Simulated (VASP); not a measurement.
# Si2GeC: structure and properties in VASP, part 2 of 6

What structure does Si2GeC take at this level, and what are its properties? The cell is invented: it takes the structure of COD entry 1011031, SiC (space group 216 there), with some of its atoms replaced by other elements, volume scaled by an estimate. It may not be a known or stable phase.

VASP 6.6.1, plane waves and PAW; the level of theory is named at each step.

Still holding for the runs below: The k-mesh is coarse for a metal.

So far. Step 2 (Rough relaxation of the start cell): It ends with a largest force of 0.015 eV/Å and a pressure of -0.24 GPa.

### Step 3. Relaxing cell and atoms (r2SCAN)

Level of this step: r2SCAN; plane waves and PAW (Ge_d, Si, C); invented cell (VASP).

Properties are meant for the cell that this level of theory prefers, so cell and atoms are relaxed first (ISIF = 3) until forces and stress are small; EDIFFG sets the threshold.

INCAR

```
SYSTEM = Si2GeC
PREC = Accurate
ENCUT = 520
EDIFF = 1E-06
NELM = 100
ISMEAR = 0
SIGMA = 0.05
LREAL = .FALSE.
ALGO = Normal
METAGGA = R2SCAN
LASPH = .TRUE.
NBANDS = 19
LORBIT = 11
LWAVE = .FALSE.
LCHARG = .FALSE.
KPAR = 2
IBRION = 2
NSW = 60
ISIF = 3
EDIFFG = -0.01
```

POSCAR

```
Si2GeC
1.0
    3.4421038146      0.0000000000      0.0000000000
    0.0000000000      3.4421038146      0.0000000000
    0.0000000000      0.0000000000      5.0718260071
Ge Si C
1 2 1
Direct
    0.5000000000      0.5000000000      0.0000000000
    0.0000000000      0.5000000000      0.3027097198
    0.5000000000      0.0000000000      0.6972902802
    0.0000000000      0.0000000000      0.5000000000
```

KPOINTS

```
Automatic mesh
0
Gamma
7 7 5
0 0 0
```

PAW data sets: Ge_d, Si and C (PBE family, release 64).

Run with:

```
> mpirun -np 2 vasp_std
```

The log of the run:

```text
[banner, memory and clock lines left out]
running    2 mpi-ranks, on    1 nodes
 distrk:  each k-point on    1 cores,    2 groups
 distr:  one band on    1 cores,    1 groups

 POSCAR found type information on POSCAR GeSiC
 POSCAR found :  3 types and       4 ions
 [... a notice as in an earlier step ...]

 LDA part: xc-table for (None), standard interpolation
 POSCAR, INCAR and KPOINTS ok, starting setup
 FFT: planning ... GRIDC
 FFT: planning ... GRID_SOFT
 FFT: planning ... GRID
 WAVECAR not read
 entering main loop
       N       E                     dE             d eps       ncg     rms          rms(c)
DAV:   1     0.155550632789E+03    0.15555E+03   -0.13119E+04  1287   0.263E+03
DAV:   2    -0.199340085293E+02   -0.17548E+03   -0.16898E+03  1187   0.586E+02
DAV:   3    -0.437802651185E+02   -0.23846E+02   -0.23457E+02  1378   0.125E+02
DAV:   4    -0.446588230007E+02   -0.87856E+00   -0.87499E+00  1434   0.247E+01
DAV:   5    -0.446760826051E+02   -0.17260E-01   -0.17244E-01  1404   0.400E+00    0.924E+00
DAV:   6    -0.400646362405E+02    0.46114E+01   -0.41383E+00  1360   0.123E+01    0.538E+00
DAV:   7    -0.401162986299E+02   -0.51662E-01   -0.72912E-01  1435   0.555E+00    0.292E+00
DAV:   8    -0.401201957850E+02   -0.38972E-02   -0.79479E-02  1445   0.183E+00    0.500E-01
DAV:   9    -0.401205946123E+02   -0.39883E-03   -0.13879E-02  1530   0.965E-01    0.141E-01
DAV:  10    -0.401208013913E+02   -0.20678E-03   -0.19107E-03  1525   0.314E-01    0.738E-02
DAV:  11    -0.401208120400E+02   -0.10649E-04   -0.50101E-04  1524   0.142E-01    0.192E-02
DAV:  12    -0.401208059839E+02    0.60561E-05   -0.75885E-05  1295   0.542E-02    0.806E-03
DAV:  13    -0.401208073989E+02   -0.14150E-05   -0.10105E-05  1396   0.224E-02    0.511E-03
DAV:  14    -0.401208074847E+02   -0.85771E-07   -0.97385E-07   720   0.830E-03
   1 F= -.40120807E+02 E0= -.40120359E+02  d E =-.401208E+02
 curvature:   0.00 expect dE= 0.000E+00 dE for cont linesearch  0.000E+00
 trial: gam= 0.00000 g(F)=  0.167E-02 g(S)=  0.703E-03 ort = 0.000E+00 (trialstep = 0.100E+01)
 search vector abs. value=  0.237E-02
 bond charge predicted
       N       E                     dE             d eps       ncg     rms          rms(c)
DAV:   1    -0.401228825830E+02   -0.20752E-02   -0.48648E-02  1426   0.208E+00    0.216E-01
DAV:   2    -0.401224026709E+02    0.47991E-03   -0.27242E-03  1536   0.597E-01    0.129E-01
DAV:   3    -0.401221017377E+02    0.30093E-03   -0.86463E-04  1664   0.426E-01    0.259E-02
DAV:   4    -0.401220879885E+02    0.13749E-04   -0.12587E-04  1500   0.125E-01    0.189E-02
DAV:   5    -0.401220873456E+02    0.64287E-06   -0.15271E-05  1460   0.405E-02    0.834E-03
DAV:   6    -0.401220876995E+02   -0.35387E-06   -0.14659E-06   741   0.192E-02
   2 F= -.40122088E+02 E0= -.40121574E+02  d E =-.128021E-02
[...]
3 F= -.40122117E+02 E0= -.40121597E+02  d E =-.130926E-02
 curvature:  -0.55 expect dE=-0.147E-04 dE for cont linesearch -0.803E-07
 ZBRENT: interpolating
 opt :   1.1432  next Energy=   -40.122117 (dE=-0.131E-02)
 bond charge predicted
       N       E                     dE             d eps       ncg     rms          rms(c)
DAV:   1    -0.401221164583E+02    0.69188E-06   -0.26628E-05  1392   0.484E-02    0.496E-03
DAV:   2    -0.401221160255E+02    0.43288E-06   -0.13452E-06   760   0.161E-02
   4 F= -.40122116E+02 E0= -.40121597E+02  d E =-.130854E-02
 curvature:  -0.64 expect dE=-0.693E-05 dE for cont linesearch -0.176E-06
 trial: gam=-0.00621 g(F)=  0.163E-05 g(S)=  0.913E-05 ort = 0.255E-04 (trialstep = 0.103E+01)
 search vector abs. value=  0.105E-04
 reached required accuracy - stopping structural energy minimisation
```

It took 85 s on 2 MPI ranks of AMD EPYC 9R45, shared host; peak memory 0.34 GiB; 2.8 min of CPU time.

From OUTCAR (step 3):

```text
  LATTYP: Found a simple tetragonal cell.
 ALAT       =     3.4421038146
 C/A-ratio  =     1.4734668913

The static configuration has the point symmetry D_2d.

 Found     30 irreducible k-points:

   k-points           NKPTS =     30   k-points in BZ     NKDIM =     30   number of bands    NBANDS=     19

   dimension x,y,z NGX =    28 NGY =   28 NGZ =   40
   dimension x,y,z NGXF=    56 NGYF=   56 NGZF=   80

   ENCUT  =  520.0 eV  38.22 Ry    6.18 a.u.   6.40  6.40  9.43*2*pi/ulx,y,z

   NELECT =      26.0000    total number of electrons

 E-fermi :   7.4940

 k-point     1 :       0.0000    0.0000    0.0000
  band No.  band energies     occupation
    ...
      8      -1.6460      2.00000
      9       2.6502      2.00000
     10       2.6502      2.00000
     11       6.4940      2.00000
     12       6.7615      2.00000
     13       7.7548      0.00000
     14       7.7548      0.00000
     15       8.9489      0.00000
     16      11.2413      0.00000
     17      11.2413      0.00000
    ...

 k-point     2 :       0.1429    0.0000    0.0000
  band No.  band energies     occupation
    ...
      9       1.7236      2.00000
     10       2.7892      2.00000
     11       5.9009      2.00000
     12       6.1011      2.00000
     13       7.4689      1.52214
     14       7.7159      0.00000
     15       9.9904      0.00000
     16      11.1459      0.00000
     17      11.4371      0.00000
     18      11.9335      0.00000
    ...

  Total        0.0123710      0.0123710     -0.0212430      0.0000000      0.0000000      0.0000000
  in kB        0.3292457      0.3292457     -0.5653657      0.0000000      0.0000000      0.0000000
  external PRESSURE =       0.0310419 kB  Pullay stress =       0.0000000 kB

  energy-cutoff  :      520.00
  volume of cell :       60.20
      direct lattice vectors                 reciprocal lattice vectors
     3.448622648  0.000000000  0.000000000     0.289970838  0.000000000  0.000000000
     0.000000000  3.448622648 -0.000000000     0.000000000  0.289970838  0.000000000
    -0.000000000 -0.000000000  5.061806644     0.000000000  0.000000000  0.197557922

 POSITION                                       TOTAL-FORCE (eV/Angst)
 -----------------------------------------------------------------------------------
      1.72431      1.72431     -0.00000        -0.000000     -0.000000      0.000000
     -0.00000      1.72431      1.52501        -0.000000     -0.000000      0.004111
      1.72431      3.44862      3.53679         0.000000      0.000000     -0.004111
     -0.00000     -0.00000      2.53090        -0.000000      0.000000      0.000000
 -----------------------------------------------------------------------------------
    total drift:                                0.000000      0.000000      0.000000

  FREE ENERGIE OF THE ION-ELECTRON SYSTEM (eV)
  ---------------------------------------------------
  free  energy   TOTEN  =       -40.1221160255 eV

  energy  without entropy=      -40.1210774556  energy(sigma->0) =      -40.12159674

 total charge
# of ion       s       p       d       tot
------------------------------------------
    1        1.100   1.580  10.046  12.726
    2        0.719   0.923   0.000   1.642
    3        0.719   0.923   0.000   1.642
    4        0.844   1.522   0.000   2.366
--------------------------------------------------
tot          3.382   4.949  10.046  18.377

[... 2 parts as in an earlier step ...]

[... 7 further parts left out ...]
```

Step by step:

```csv
step,energy less that of the first step (eV),largest force (eV/Å),pressure (GPa),volume (Å³)
1,0.0000,0.1316,0.12,60.09
2,-0.0013,0.0104,0.01,60.19
3,-0.0013,0.0070,-0.04,60.20
4,-0.0013,0.0041,0.00,60.20
```

```csv
"conventional cell, symmetrised",before,after,change
a (Å),3.442,3.449,+0.2 %
b (Å),3.442,3.449,+0.2 %
c (Å),5.072,5.062,-0.2 %
volume (Å³/atom),15.02,15.05,+0.2 %
```

The relaxed structure:

```xyz
4
Lattice="3.4486 0.0000 0.0000 0.0000 3.4486 0.0000 0.0000 0.0000 5.0618" Properties=species:S:1:pos:R:3 pbc="T T T"
Ge    1.7243    1.7243    0.0000
Si    0.0000    1.7243    1.5250
Si    1.7243    0.0000    3.5368
C     0.0000    0.0000    2.5309
```

Numbers from this step:

```yaml
irreducible_k_points: 30
free_energy_toten: -40.12 eV
energy_at_zero_smearing: -40.12 eV
fermi_energy: 7.494 eV
pressure: 0.003104 GPa
scf_cycles_over_all_ionic_steps: 26
```

It ends with a largest force of 0.004 eV/Å and a pressure of 0.00 GPa.

### Step 4. Density, ELF and potential (r2SCAN)

The relaxed cell gets a fresh self-consistent run, on a basis set for its own volume, to fix the density and to check the remaining stress.

INCAR, as its differences from that of step 3:

```diff
@@ -14,7 +14,5 @@
 LWAVE = .FALSE.
-LCHARG = .FALSE.
-KPAR = 2
-IBRION = 2
-NSW = 60
-ISIF = 3
-EDIFFG = -0.01
+LCHARG = .TRUE.
+ISIF = 2
+LELF = .TRUE.
+LVHAR = .TRUE.
```

POSCAR

```
Si2GeC
1.0
    3.4486226477      0.0000000000      0.0000000000
    0.0000000000      3.4486226477      0.0000000000
    0.0000000000      0.0000000000      5.0618066443
Ge Si C
1 2 1
Direct
    0.5000000000      0.5000000000      0.0000000000
    0.0000000000      0.5000000000      0.3012787091
    0.5000000000      0.0000000000      0.6987212909
    0.0000000000      0.0000000000      0.5000000000
```

KPOINTS is that of step 3.

Run with:

```
> mpirun -np 2 vasp_std
```

The log of the run:

```text
[banner, memory and clock lines left out]
running    2 mpi-ranks, on    1 nodes
 distrk:  each k-point on    2 cores,    1 groups
 distr:  one band on    1 cores,    2 groups

 POSCAR found type information on POSCAR GeSiC
 POSCAR found :  3 types and       4 ions
 [... a notice as in an earlier step ...]

 LDA part: xc-table for (None), standard interpolation
|                                                                             |
|           W    W    AA    RRRRR   N    N  II  N    N   GGGG   !!!           |
|           W    W   A  A   R    R  NN   N  II  NN   N  G    G  !!!           |
|           W    W  A    A  R    R  N N  N  II  N N  N  G       !!!           |
|           W WW W  AAAAAA  RRRRR   N  N N  II  N  N N  G  GGG   !            |
|           WW  WW  A    A  R   R   N   NN  II  N   NN  G    G                |
|           W    W  A    A  R    R  N    N  II  N    N   GGGG   !!!           |
|                                                                             |
|     The number of bands has been changed from the values supplied in        |
|     The orbitals not found in the WAVECAR file will be initialized with     |
|     random numbers, which is usually adequate. For correlated               |
|     calculations, however, you should redo the groundstate calculation.     |
|     I found NBANDS = 19. Now, NBANDS = 20.                                  |
|                                                                             |

 POSCAR, INCAR and KPOINTS ok, starting setup
 FFT: planning ... GRIDC
 FFT: planning ... GRID_SOFT
 FFT: planning ... GRID
 WAVECAR not read
 entering main loop
       N       E                     dE             d eps       ncg     rms          rms(c)
DAV:   1     0.156131263065E+03    0.15613E+03   -0.13033E+04  1432   0.250E+03
DAV:   2    -0.194773035323E+02   -0.17561E+03   -0.16760E+03  1292   0.590E+02
DAV:   3    -0.437405944490E+02   -0.24263E+02   -0.23939E+02  1436   0.120E+02
DAV:   4    -0.446455896521E+02   -0.90500E+00   -0.90345E+00  1516   0.245E+01
DAV:   5    -0.446636268347E+02   -0.18037E-01   -0.18034E-01  1464   0.393E+00    0.922E+00
DAV:   6    -0.400657091392E+02    0.45979E+01   -0.37388E+00  1400   0.116E+01    0.537E+00
DAV:   7    -0.401181463376E+02   -0.52437E-01   -0.73500E-01  1488   0.539E+00    0.293E+00
DAV:   8    -0.401225858671E+02   -0.44395E-02   -0.83516E-02  1536   0.182E+00    0.463E-01
DAV:   9    -0.401218366190E+02    0.74925E-03   -0.20080E-02  1680   0.113E+00    0.158E-01
DAV:  10    -0.401220884147E+02   -0.25180E-03   -0.16132E-03  1320   0.255E-01    0.873E-02
DAV:  11    -0.401221728018E+02   -0.84387E-04   -0.35207E-04  1612   0.114E-01    0.295E-02
DAV:  12    -0.401221509546E+02    0.21847E-04   -0.10868E-04  1624   0.559E-02    0.869E-03
DAV:  13    -0.401221532402E+02   -0.22856E-05   -0.11414E-05  1364   0.263E-02    0.301E-03
DAV:  14    -0.401221534737E+02   -0.23351E-06   -0.96692E-07   828   0.682E-03
   1 F= -.40122153E+02 E0= -.40121634E+02  d E =-.103835E-02
```

It took 41 s on 2 MPI ranks; peak memory 0.27 GiB.

Parts of OUTCAR (step 4):

```text
  LATTYP: Found a simple tetragonal cell.
 ALAT       =     3.4486226477
 C/A-ratio  =     1.4677763158

The static configuration has the point symmetry D_2d.

 Found     30 irreducible k-points:

   k-points           NKPTS =     30   k-points in BZ     NKDIM =     30   number of bands    NBANDS=     20

   ENCUT  =  520.0 eV  38.22 Ry    6.18 a.u.   6.41  6.41  9.41*2*pi/ulx,y,z

   NELECT =      26.0000    total number of electrons

 E-fermi :   7.4939

 k-point     1 :       0.0000    0.0000    0.0000
  band No.  band energies     occupation
    ...
      8      -1.6461      2.00000
      9       2.6505      2.00000
     10       2.6505      2.00000
     11       6.4941      2.00000
     12       6.7616      2.00000
     13       7.7547      0.00000
     14       7.7547      0.00000
     15       8.9490      0.00000
     16      11.2412      0.00000
     17      11.2412      0.00000
    ...

 k-point     2 :       0.1429    0.0000    0.0000
  band No.  band energies     occupation
    ...
      9       1.7238      2.00000
     10       2.7894      2.00000
     11       5.9009      2.00000
     12       6.1010      2.00000
     13       7.4689      1.51979
     14       7.7158      0.00000
     15       9.9904      0.00000
     16      11.1458      0.00000
     17      11.4370      0.00000
     18      11.9334      0.00000
    ...

  Total        0.0380642      0.0380642     -0.0061759      0.0000000      0.0000000      0.0000000
  in kB        1.0130493      1.0130493     -0.1643660      0.0000000      0.0000000      0.0000000
  external PRESSURE =       0.6205775 kB  Pullay stress =       0.0000000 kB

  energy-cutoff  :      520.00
  volume of cell :       60.20
      direct lattice vectors                 reciprocal lattice vectors
     3.448622648  0.000000000  0.000000000     0.289970838  0.000000000  0.000000000
     0.000000000  3.448622648  0.000000000     0.000000000  0.289970838  0.000000000
     0.000000000  0.000000000  5.061806644     0.000000000  0.000000000  0.197557922

 POSITION                                       TOTAL-FORCE (eV/Angst)
 -----------------------------------------------------------------------------------
      1.72431      1.72431      0.00000        -0.000000     -0.000000      0.000000
      0.00000      1.72431      1.52501         0.000000      0.000000      0.004031
      1.72431      0.00000      3.53679        -0.000000      0.000000     -0.004031
      0.00000      0.00000      2.53090        -0.000000      0.000000      0.000000
 -----------------------------------------------------------------------------------
    total drift:                                0.000000      0.000000     -0.000000

  FREE ENERGIE OF THE ION-ELECTRON SYSTEM (eV)
  ---------------------------------------------------
  free  energy   TOTEN  =       -40.1221534737 eV

  energy  without entropy=      -40.1211151204  energy(sigma->0) =      -40.12163430

[... 4 parts as in an earlier step ...]

[... 6 further parts left out ...]
```

This step gave:

* SCF cycles: 14
* bands: 20
* pressure: 0.06206 GPa

Valence electrons inside each PAW sphere by angular momentum. Sphere charges, by row:

```csv
atom,s (e),p (e),d (e),tot (e)
Ge1,1.1,1.58,10.05,12.73
Si2,0.719,0.923,0,1.642
Si3,0.719,0.923,0,1.642
C4,0.844,1.522,0,2.366
```

ELF in the ac plane at fractional y = 0.000, with atoms of Si and C within 0.2 Å of it. It is the smooth field of the valence electrons, not physical close to the nuclei.

Ten even steps from '0' (0.02) to '9' (0.91), each cell a mean:
```
00013455542100
00024566653100
00124566654210
11233344333321
44443211124544
77776300136777
88998620379998
78999842589998
35899853689985
02788754578861
24676532357763
67764211135677
88752100013578
76531000001357
44210000000134
11000000000011
00000000000000
00000000000000
00000111110000
00001233321000
```
Columns run along a (3.4 Å), rows up along c (5.1 Å). Atoms in or near the plane, at fractional coordinates: Si at (0.50, 0.70), C at (0.00, 0.50).

Valence density in the ac plane at fractional y = 0.000, with atoms of Si and C within 0.2 Å of it. It is the smooth field of the valence electrons, not physical close to the nuclei.

Values in e/Å³, 20 rows by 14 columns, each cell a mean:
```
 0.0  0.0  0.1  0.1  0.1  0.2  0.2  0.3  0.2  0.2  0.1  0.1  0.1  0.0
 0.0  0.0  0.1  0.1  0.2  0.3  0.3  0.4  0.3  0.2  0.2  0.1  0.1  0.0
 0.1  0.1  0.1  0.1  0.2  0.3  0.4  0.4  0.4  0.3  0.2  0.1  0.1  0.1
 0.1  0.1  0.1  0.2  0.3  0.3  0.3  0.3  0.3  0.3  0.3  0.2  0.1  0.1
 0.2  0.2  0.2  0.3  0.3  0.2  0.1  0.0  0.1  0.3  0.3  0.3  0.2  0.2
 0.3  0.3  0.4  0.4  0.4  0.2  0.0 -0.1  0.0  0.3  0.4  0.4  0.4  0.3
 0.7  0.7  0.6  0.6  0.5  0.4  0.1  0.0  0.1  0.4  0.6  0.6  0.6  0.7
 1.3  1.2  1.0  0.8  0.6  0.5  0.3  0.2  0.3  0.5  0.7  0.8  1.1  1.2
 1.6  1.6  1.3  0.9  0.6  0.5  0.3  0.3  0.4  0.5  0.7  1.0  1.4  1.6
 1.3  1.5  1.3  0.8  0.5  0.4  0.3  0.2  0.3  0.4  0.6  1.0  1.4  1.5
 1.5  1.5  1.1  0.6  0.4  0.2  0.2  0.1  0.2  0.2  0.4  0.7  1.2  1.5
 1.4  1.2  0.8  0.4  0.2  0.1  0.1  0.1  0.1  0.2  0.3  0.5  0.9  1.2
 0.8  0.7  0.5  0.3  0.1  0.1  0.1  0.1  0.1  0.1  0.2  0.3  0.5  0.7
 0.4  0.3  0.2  0.2  0.1  0.1  0.0  0.0  0.0  0.1  0.1  0.2  0.3  0.4
 0.2  0.2  0.1  0.1  0.1  0.0  0.0  0.0  0.0  0.0  0.1  0.1  0.1  0.2
 0.1  0.1  0.1  0.1  0.1  0.0  0.0  0.0  0.0  0.0  0.1  0.1  0.1  0.1
 0.1  0.1  0.1  0.1  0.0  0.0  0.1  0.1  0.0  0.0  0.0  0.1  0.1  0.1
 0.0  0.0  0.0  0.0  0.1  0.1  0.1  0.1  0.1  0.1  0.1  0.0  0.0  0.0
 0.0  0.0  0.0  0.1  0.1  0.1  0.1  0.1  0.1  0.1  0.1  0.1  0.0  0.0
 0.0  0.0  0.0  0.1  0.1  0.1  0.2  0.2  0.1  0.1  0.1  0.1  0.0  0.0
```
Columns run along a (3.4 Å), rows up along c (5.1 Å). Atoms in or near the plane, at fractional coordinates: Si at (0.50, 0.70), C at (0.00, 0.50).

Electrostatic potential energy in the ac plane at fractional y = 0.000, with atoms of Si and C within 0.2 Å of it. With pseudopotentials it is smooth inside the atoms' cores, unlike the true potential.

Values in eV, 20 rows by 14 columns, each cell a mean:
```
  3   3   2   2   1   0  -1  -1   0   0   1   2   2   3
  3   2   2   1  -1  -3  -5  -5  -5  -3  -1   1   2   3
  2   2   1  -2  -5 -10 -17 -20 -15  -9  -4  -1   1   2
  2   2   0  -5 -14 -32 -52 -58 -49 -28 -10  -4   0   2
  2   1  -2  -7 -26 -58 -78 -81 -76 -52 -19  -5  -1   1
  0   0  -3  -9 -33 -69 -81 -81 -81 -62 -24  -6  -2   0
 -5  -4  -4  -8 -28 -63 -79 -80 -78 -56 -21  -6  -4  -5
-33 -24 -11  -8 -16 -38 -61 -69 -57 -33 -12  -8 -13 -27
-37 -42 -26  -8  -8 -16 -27 -32 -25 -14  -8 -11 -31 -42
 -8 -36 -35  -9  -5  -6  -9 -10  -8  -5  -5 -14 -40 -31
-31 -43 -29  -6  -2  -1  -2  -3  -2  -1  -2 -10 -34 -41
-38 -30 -13  -3   0   1   1   1   1   1   0  -4 -16 -33
-11  -7  -3   0   2   2   2   2   2   2   1   0  -4  -8
 -1   0   1   2   2   3   3   2   3   3   2   2   1   0
  2   2   2   2   3   3   3   3   3   3   3   2   2   2
  2   2   2   3   3   3   3   3   3   3   3   3   2   2
  2   2   3   3   3   3   2   2   3   3   3   3   3   2
  3   3   3   3   3   3   2   2   2   3   3   3   3   3
  3   3   3   3   3   2   2   2   2   2   3   3   3   3
  3   3   3   3   2   2   1   1   1   2   2   3   3   3
```
Columns run along a (3.4 Å; values clipped at the 3rd and 97th percentile), rows up along c (5.1 Å). Atoms in or near the plane, at fractional coordinates: Si at (0.50, 0.70), C at (0.00, 0.50).

In this run the pressure is 0.06 GPa, small enough to go on.

(Continued in part 3 of 6.)

[Lines on the potential files, build, host, timing and source positions are cut from VASP's logs without a mark.]

[Logs are printed without paths, hosts, clocks, repeated set-up lines and the standing remarks that a program may print on its own settings, such as how far it seeks lower states.]

[Hosts, paths, dates, database ids (printed as entryN), source tags and the programs' standing remarks are cut or masked in the printed files.]

[A measured line is paired with the nearest computed mode of its activity, which favours agreement.]

[In band tables of VASP the shares of atoms and orbitals are scaled to a sum of 1 inside the atoms' spheres.]
